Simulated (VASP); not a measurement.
These are HSE06 screened hybrid, VASP's PBE PAW potentials (set 64) (plane waves; VASP) values and carry that method's errors.

VASP ran on this input.

**POSCAR**
```
C63
1
    7.1465551590     0.0000000000     0.0000000000
    0.0000000000     7.1465551590     0.0000000000
    0.0000000000     0.0000000000     7.1465551590
C
63
Direct
  0.4993978149   0.9996914943   0.9996278840
  0.6261646845   0.1239186825   0.1239167001
  0.7489116476   0.2491827851   0.9987794462
  0.8761063891   0.3739851082   0.1243107176
  0.7488798039   0.9987773927   0.2491820124
  0.8761108340   0.1243421064   0.3739478927
  0.9993084202   0.9987251746   0.9987240791
  0.1258335148   0.1249879669   0.1249509868
  0.2494100761   0.2488360308   0.9992542088
  0.3757317847   0.3757682098   0.1248842790
  0.4989574472   0.4986675158   0.9986815779
  0.6251897633   0.6253425108   0.1252906815
  0.7494664161   0.7487472513   0.9996282593
  0.8756435367   0.8745884249   0.1248651671
  0.2494060154   0.9993132345   0.2488103992
  0.3757547270   0.1249485665   0.3757459004
  0.4988351883   0.2517294161   0.2517201151
  0.6329525584   0.3655955967   0.3655252512
  0.7460269264   0.5000498911   0.2521188319
  0.8752601963   0.6249681143   0.3759156979
  0.4989706621   0.9986689206   0.4986668406
  0.6252062414   0.1253587134   0.6252859910
  0.7460658012   0.2521279528   0.5000115473
  0.8752907071   0.3759109318   0.6249668212
  0.7494556885   0.9996542576   0.7486963986
  0.8756801220   0.1248815857   0.8745872982
  0.9993286128   0.4994426587   0.9997326950
  0.1244198968   0.6245413873   0.1232531584
  0.2494134890   0.7486120308   0.9980639540
  0.3756543030   0.8761609450   0.1231778609
  0.9991829889   0.2493221212   0.2492841507
  0.1264323645   0.3757649794   0.3757135648
  0.2499394315   0.5003191138   0.2493189440
  0.3653702707   0.6345715879   0.3612184426
  0.4976194518   0.7487249043   0.2488275581
  0.6252471116   0.8743376239   0.3756260454
  0.9993192158   0.9997405534   0.4994180842
  0.1244730315   0.1232757757   0.6244987640
  0.2499822538   0.2494008325   0.5003069919
  0.3654221322   0.3613822766   0.6345445161
  0.6381429742   0.6352566776   0.6353498571
  0.7500733981   0.7497871822   0.5001361223
  0.8770952844   0.8758783857   0.6240718342
  0.2494478417   0.9981016162   0.7485132172
  0.3756857505   0.1232534854   0.8760815576
  0.4976828579   0.2489148376   0.7486979899
  0.6252986149   0.3756612120   0.8743738969
  0.7501066039   0.5001336228   0.7498096118
  0.8771148812   0.6241307660   0.8758520103
  0.9988372382   0.7485101623   0.2488918147
  0.1252656197   0.8752513958   0.3739023930
  0.9993509821   0.4987273004   0.4987232716
  0.1272747525   0.6243369270   0.6242806953
  0.2514005609   0.7469868537   0.4982707094
  0.3767617643   0.8739232975   0.6242857531
  0.9988835402   0.2488718234   0.7485019132
  0.1252653566   0.3739238468   0.8752304725
  0.2514190517   0.4983409713   0.7469590285
  0.3767518201   0.6243249123   0.8739333268
  0.5002402076   0.7487238854   0.7487376290
  0.6258767121   0.8754412205   0.8754089833
  0.0003412186   0.7485786067   0.7485295479
  0.1261754474   0.8742293857   0.8741786493
```

### INCAR
```
AEXX = 0.25
ALGO = Normal
EDIFF = 1E-5
ENCUT = 400
GGA = PE
HFSCREEN = 0.2
ISIF = 0
ISMEAR = 0
ISPIN = 2
ISYM = 0
LASPH = .TRUE.
LCHARG = .FALSE.
LHFCALC = .TRUE.
LORBIT = 10
LREAL = Auto
LWAVE = .FALSE.
MAGMOM = 63*0.0476
NELECT = 251.0
NELM = 50
NELMIN = 4
NUPDOWN = 3
PREC = Normal
PRECFOCK = Fast
SIGMA = 0.05
SYSTEM = C63
```

KPOINTS:
```
kpoints
0
Gamma
1 1 1
0 0 0
```

POTCAR, in this order: C (PBE.64 set). Program: vasp_gam. Read from the step before: WAVECAR.

The run wrote:

File OUTCAR:
```
 ion  position               nearest neighbor table
   1  0.499  1.000  1.000-  45 1.53  30 1.53  61 1.55   2 1.55
   2  0.626  0.124  0.124-   5 1.54   3 1.54   1 1.55  17 1.58
   3  0.749  0.249  0.999-   2 1.54  47 1.55  26 1.55   4 1.56
   4  0.876  0.374  0.124-  31 1.54  27 1.54   3 1.56  19 1.58
   5  0.749  0.999  0.249-   2 1.54  36 1.55  14 1.55   6 1.56
   6  0.876  0.124  0.374-  31 1.54  37 1.54   5 1.56  23 1.58
   7  0.999  0.999  0.999-  26 1.54  14 1.54  63 1.55   8 1.56
   8  0.126  0.125  0.125-  15 1.54   9 1.54  31 1.55   7 1.56
   9  0.249  0.249  0.999-   8 1.54  57 1.54  45 1.55  10 1.56
  10  0.376  0.376  0.125-  11 1.54  17 1.54  33 1.55   9 1.56
  11  0.499  0.499  0.999-  10 1.54  59 1.54  47 1.54  12 1.57
  12  0.625  0.625  0.125-  19 1.54  13 1.54  35 1.55  11 1.57
  13  0.749  0.749  1.000-  12 1.54  61 1.55  49 1.55  14 1.56
  14  0.876  0.875  0.125-  50 1.54   7 1.54   5 1.55  13 1.56
  15  0.249  0.999  0.249-   8 1.54  51 1.54  30 1.55  16 1.56
  16  0.376  0.125  0.376-  21 1.54  17 1.54  39 1.55  15 1.56
  17  0.499  0.252  0.252-  18 1.50  16 1.54  10 1.54   2 1.58
  18  0.633  0.366  0.366-  19 1.49  23 1.49  17 1.50
  19  0.746  0.500  0.252-  18 1.49  12 1.54  20 1.56   4 1.58
  20  0.875  0.625  0.376-  52 1.54  50 1.54  42 1.54  19 1.56
  21  0.499  0.999  0.499-  16 1.54  55 1.54  36 1.54  22 1.57
  22  0.625  0.125  0.625-  23 1.54  25 1.54  46 1.55  21 1.57
  23  0.746  0.252  0.500-  18 1.49  22 1.54  24 1.56   6 1.58
  24  0.875  0.376  0.625-  52 1.54  56 1.54  48 1.54  23 1.56
  25  0.749  1.000  0.749-  22 1.54  61 1.55  43 1.55  26 1.56
  26  0.876  0.125  0.875-  56 1.54   7 1.54   3 1.55  25 1.56
  27  0.999  0.499  1.000-  49 1.53   4 1.54  28 1.54  57 1.55
  28  0.124  0.625  0.123-  27 1.54  29 1.54  50 1.55  33 1.55
  29  0.249  0.749  0.998-  63 1.54  28 1.54  59 1.55  30 1.56
  30  0.376  0.876  0.123-   1 1.53  15 1.55  35 1.55  29 1.56
  31  0.999  0.249  0.249-   4 1.54   6 1.54   8 1.55  32 1.57
  32  0.126  0.376  0.376-  52 1.54  33 1.55  39 1.55  31 1.57
  33  0.250  0.500  0.249-  34 1.50  32 1.55  10 1.55  28 1.55
  34  0.365  0.635  0.361-  35 1.48  33 1.50  54 1.51
  35  0.498  0.749  0.249-  34 1.48  12 1.55  30 1.55  36 1.57
  36  0.625  0.874  0.376-  21 1.54  42 1.54   5 1.55  35 1.57
  37  0.999  1.000  0.499-  43 1.53   6 1.54  38 1.54  51 1.55
  38  0.124  0.123  0.624-  37 1.54  44 1.54  56 1.55  39 1.55
  39  0.250  0.249  0.500-  40 1.50  32 1.55  16 1.55  38 1.55
  40  0.365  0.361  0.635-  46 1.48  39 1.50  58 1.51
  41  0.638  0.635  0.635-  48 1.50  42 1.50  60 1.51
  42  0.750  0.750  0.500-  41 1.50  36 1.54  20 1.54  43 1.56
  43  0.877  0.876  0.624-  37 1.53  62 1.55  25 1.55  42 1.56
  44  0.249  0.998  0.749-  63 1.54  38 1.54  55 1.55  45 1.56
  45  0.376  0.123  0.876-   1 1.53   9 1.55  46 1.55  44 1.56
  46  0.498  0.249  0.749-  40 1.48  22 1.55  45 1.55  47 1.57
  47  0.625  0.376  0.874-  11 1.54  48 1.54   3 1.55  46 1.57
  48  0.750  0.500  0.750-  41 1.50  47 1.54  24 1.54  49 1.56
  49  0.877  0.624  0.876-  27 1.53  62 1.55  13 1.55  48 1.56
  50  0.999  0.749  0.249-  14 1.54  20 1.54  28 1.55  51 1.56
  51  0.125  0.875  0.374-  15 1.54  37 1.55  50 1.56  54 1.56
  52  0.999  0.499  0.499-  32 1.54  24 1.54  20 1.54  53 1.56
  53  0.127  0.624  0.624-  54 1.54  58 1.54  62 1.55  52 1.56
  54  0.251  0.747  0.498-  34 1.51  53 1.54  55 1.56  51 1.56
  55  0.377  0.874  0.624-  21 1.54  60 1.54  44 1.55  54 1.56
  56  0.999  0.249  0.749-  26 1.54  24 1.54  38 1.55  57 1.56
  57  0.125  0.374  0.875-   9 1.54  27 1.55  56 1.56  58 1.56
  58  0.251  0.498  0.747-  40 1.51  53 1.54  59 1.56  57 1.56
  59  0.377  0.624  0.874-  11 1.54  60 1.54  29 1.55  58 1.56
  60  0.500  0.749  0.749-  41 1.51  59 1.54  55 1.54  61 1.56
  61  0.626  0.875  0.875-  13 1.55  25 1.55   1 1.55  60 1.56
  62  0.000  0.749  0.749-  49 1.55  43 1.55  53 1.55  63 1.56
  63  0.126  0.874  0.874-  29 1.54  44 1.54   7 1.55  62 1.56
 Subroutine IBZKPT returns following result:
 Found      1 irreducible k-points:

 Following reciprocal coordinates:
            Coordinates               Weight
  0.000000  0.000000  0.000000      1.000000
 Subroutine IBZKPT_HF returns following result:
   k-points           NKPTS =      1   k-points in BZ     NKDIM =      1   number of bands    NBANDS=    158
   number of dos      NEDOS =    301   number of ions     NIONS =     63
   total plane-waves  NPLWV =  46656
   dimension x,y,z NGX =    36 NGY =   36 NGZ =   36
...
```

File OSZICAR:
```
       N       E                     dE             d eps       ncg     rms          rms(c)
DAV:   1    -0.663567184531E+03   -0.66357E+03   -0.85429E+00   632   0.804E+00    0.403E+00
DAV:   2    -0.663609791661E+03   -0.42607E-01   -0.22302E-01   708   0.101E+00    0.242E+00
DAV:   3    -0.663601867237E+03    0.79244E-02   -0.57265E-02   704   0.449E-01    0.132E+00
DAV:   4    -0.663600897434E+03    0.96980E-03   -0.19133E-02   722   0.234E-01    0.716E-01
DAV:   5    -0.663600816618E+03    0.80816E-04   -0.70265E-03   712   0.148E-01    0.385E-01
DAV:   6    -0.663600959050E+03   -0.14243E-03   -0.26436E-03   716   0.858E-02    0.207E-01
DAV:   7    -0.663601026272E+03   -0.67222E-04   -0.87237E-04   714   0.431E-02    0.117E-01
DAV:   8    -0.663601053559E+03   -0.27286E-04   -0.33749E-04   708   0.260E-02    0.665E-02
DAV:   9    -0.663601065138E+03   -0.11579E-04   -0.12867E-04   538   0.162E-02    0.389E-02
DAV:  10    -0.663601069421E+03   -0.42834E-05   -0.52215E-05   490   0.114E-02
   1 F= -.66360107E+03 E0= -.66360107E+03  d E =-.286569E-11  mag=     3.0000
```

OUTCAR:
```
------------------------ aborting loop because EDIFF is reached ----------------------------------------
  volume of cell :      365.00
      direct lattice vectors                 reciprocal lattice vectors
     7.146555159  0.000000000  0.000000000     0.139927556  0.000000000  0.000000000
     0.000000000  7.146555159  0.000000000     0.000000000  0.139927556  0.000000000
     0.000000000  0.000000000  7.146555159     0.000000000  0.000000000  0.139927556
 POSITION                                       TOTAL-FORCE (eV/Angst)
 -----------------------------------------------------------------------------------
      3.56897      7.14435      7.14390        -0.056331     -0.018493     -0.013915
      4.47492      0.88559      0.88558         0.043432      0.073866      0.068808
      5.35214      1.78080      7.13783        -0.017607      0.000939     -0.016433
      6.26114      2.67271      0.88839         0.016732      0.009998      0.034897
      5.35191      7.13782      1.78079        -0.014477     -0.016781     -0.002554
      6.26117      0.88862      2.67244         0.015679      0.029977      0.012148
      7.14161      7.13744      7.13744        -0.037335      0.014541      0.009540
      0.89928      0.89323      0.89297         0.049398      0.012517      0.014059
      1.78242      1.77832      7.14123        -0.050151     -0.034057     -0.002130
      2.68519      2.68545      0.89249         0.021526     -0.006370      0.022005
      3.56583      3.56375      7.13713        -0.021953      0.046776     -0.000050
      4.46795      4.46904      0.89540         0.001929     -0.045561      0.011976
      5.35610      5.35096      7.14390        -0.002191      0.039135      0.008721
      6.25783      6.25029      0.89236         0.044375     -0.000333     -0.001327
      1.78239      7.14165      1.77814        -0.050379     -0.003047     -0.034233
      2.68535      0.89295      2.68529         0.018186      0.011505      0.000346
      3.56495      1.79900      1.79893        -0.163004     -0.068969     -0.078264
      4.52343      2.61275      2.61225         0.135330     -0.034162     -0.019013
      5.33152      3.57363      1.80178         0.053537      0.042796     -0.100933
      6.25510      4.46637      2.68650         0.025490     -0.022038     -0.002523
      3.56592      7.13704      3.56375        -0.025535      0.009717      0.036372
      4.46807      0.89588      4.46864         0.002452      0.001344     -0.038555
      5.33180      1.80185      3.57336         0.045843     -0.089682      0.037736
      6.25531      2.68647      4.46636         0.024919     -0.003468     -0.023319
      5.35603      7.14408      5.35060         0.002381      0.013162      0.044242
      6.25810      0.89247      6.25029         0.037156     -0.006775     -0.005731
      7.14176      3.56929      7.14464        -0.031106     -0.043720     -0.024081
      0.88917      4.46332      0.88084         0.097273     -0.002172      0.067169
      1.78245      5.35000      7.13272        -0.029128      0.007464     -0.017724
      2.68463      6.26153      0.88030         0.054481     -0.016225      0.049208
      7.14072      1.78179      1.78152        -0.028340     -0.017407     -0.016633
      0.90356      2.68543      2.68506         0.058397     -0.024372     -0.017294
      1.78621      3.57556      1.78177        -0.148817     -0.108959     -0.126986
      2.61114      4.53500      2.58147        -0.034935      0.071118     -0.051403
      3.55626      5.35080      1.77826         0.011440      0.109983     -0.115731
      4.46836      6.24850      2.68443         0.031488     -0.020742     -0.022378
      7.14169      7.14470      3.56912        -0.025076     -0.015765     -0.049919
      0.88955      0.88100      4.46301         0.090600      0.071054     -0.003675
      1.78651      1.78236      3.57547        -0.151711     -0.128794     -0.113996
      2.61151      2.58264      4.53481        -0.034971     -0.072349      0.068729
      4.56052      4.53990      4.54056         0.144142      0.073800      0.048465
      5.36044      5.35840      3.57425         0.097697      0.106278     -0.059830
      6.26821      6.25951      4.45996        -0.018665     -0.027721     -0.010845
      1.78269      7.13299      5.34929        -0.031261     -0.021329      0.023464
      2.68486      0.88084      6.26097         0.052722      0.043986     -0.015038
      3.55672      1.77888      5.35061         0.002353     -0.114213      0.105386
      4.46873      2.68468      6.24876         0.025644     -0.029286     -0.027382
      5.36068      3.57423      5.35856         0.101758     -0.062296      0.112315
      6.26835      4.46038      6.25932        -0.016282     -0.017284     -0.027652
      7.13825      5.34927      1.77872        -0.036850      0.038119     -0.013345
      0.89522      6.25503      2.67211         0.029090      0.007714      0.055615
      7.14192      3.56418      3.56415        -0.034750      0.035739      0.031123
      0.90958      4.46186      4.46146         0.035327     -0.034126     -0.028538
      1.79665      5.33838      3.56092        -0.140390      0.096136     -0.008126
      2.69255      6.24554      4.46149         0.019391     -0.006851     -0.019093
      7.13858      1.77858      5.34921        -0.040926     -0.005570      0.036302
      0.89522      2.67227      6.25488         0.033215      0.059766      0.003718
      1.79678      3.56142      5.33818        -0.147659     -0.008735      0.100550
      2.69248      4.46177      6.24561         0.016835     -0.018241     -0.007916
      3.57499      5.35080      5.35089        -0.052672      0.079576      0.079368
      4.47286      6.25639      6.25616        -0.003048     -0.003518     -0.006181
      0.00244      5.34976      5.34941        -0.014809      0.025137      0.026496
      0.90172      6.24773      6.24737         0.020141      0.017270      0.013982
 -----------------------------------------------------------------------------------
    total drift:                               -0.049980      0.011445      0.020087
  FREE ENERGIE OF THE ION-ELECTRON SYSTEM (eV)
  ---------------------------------------------------
  free  energy   TOTEN  =      -663.6010694210 eV

  energy  without entropy=     -663.6010694210  energy(sigma->0) =     -663.60106942

  exchange ACFDT corr.  =         0.00000000  see jH, gK, PRB 81, 115126

 total charge

# of ion       s       p       d       tot
------------------------------------------
    1        0.837   1.751   0.000   2.588
    2        0.834   1.724   0.000   2.558
    3        0.831   1.739   0.000   2.569
    4        0.834   1.716   0.000   2.550
    5        0.831   1.739   0.000   2.569
    6        0.834   1.716   0.000   2.550
    7        0.830   1.735   0.000   2.565
    8        0.832   1.736   0.000   2.569
    9        0.831   1.740   0.000   2.571
   10        0.832   1.736   0.000   2.567
   11        0.832   1.741   0.000   2.573
   12        0.833   1.733   0.000   2.566
   13        0.830   1.738   0.000   2.568
   14        0.832   1.739   0.000   2.571
   15        0.831   1.740   0.000   2.570
   16        0.832   1.736   0.000   2.567
   17        0.832   1.744   0.000   2.576
   18        0.860   1.638   0.000   2.498
   19        0.833   1.734   0.000   2.567
   20        0.831   1.737   0.000   2.568
   21        0.832   1.741   0.000   2.573
   22        0.833   1.733   0.000   2.566
   23        0.833   1.734   0.000   2.567
   24        0.831   1.737   0.000   2.568
   25        0.830   1.738   0.000   2.568
...
```
(Selected blocks of OUTCAR.)

The cell is charged, with a uniform compensating background. The supercell is sampled at Γ alone, which is coarse: total energies, pressure and levels can be off, energies of defects by several tenths of an eV.

The cell is a supercell with a defect, built from C (diamond): vac_C, charge +1. NUPDOWN holds it in a high-spin state with three unpaired electrons (a quartet). Simple filling of the vacancy's levels (a1² t2¹) gives a doublet instead, so the energy and forces here shouldn't be taken for the ground state's. The cell's shape comes from a PBE relaxation.
